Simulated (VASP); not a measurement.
Consider the following.

```
CELL_PARAMETERS angstrom
      0.00000     2.93811     2.93811
      2.93811     0.00000     2.93811
      2.93811     2.93811     0.00000
ATOMIC_POSITIONS crystal
  Eu 0.00000 0.00000 0.00000
  S  0.50000 0.50000 0.50000
```

The numbers are results of vdW-DF2, VASP's PBE PAW potentials (set 64) (plane waves; VASP), not measurements. Settings: 520 eV cut-off, 8×8×8 Γ-centred mesh, Gaussian smearing of 0.050 eV, potentials Eu_2 S.

The 4f electrons are frozen in the core of the lanthanide potential, so 4f levels, which can set the real gap, and their magnetism are missing.

Give the stress tensor in GPa (positive for a compressed cell).

```
3.96  0.00  0.00
0.00  3.96  0.00
0.00  0.00  3.96
```
The pressure is its mean diagonal, 3.96 GPa.

The compound is EuS in the rock salt structure. This cell is one point of a volume scan, at 0.94 of the reference volume.
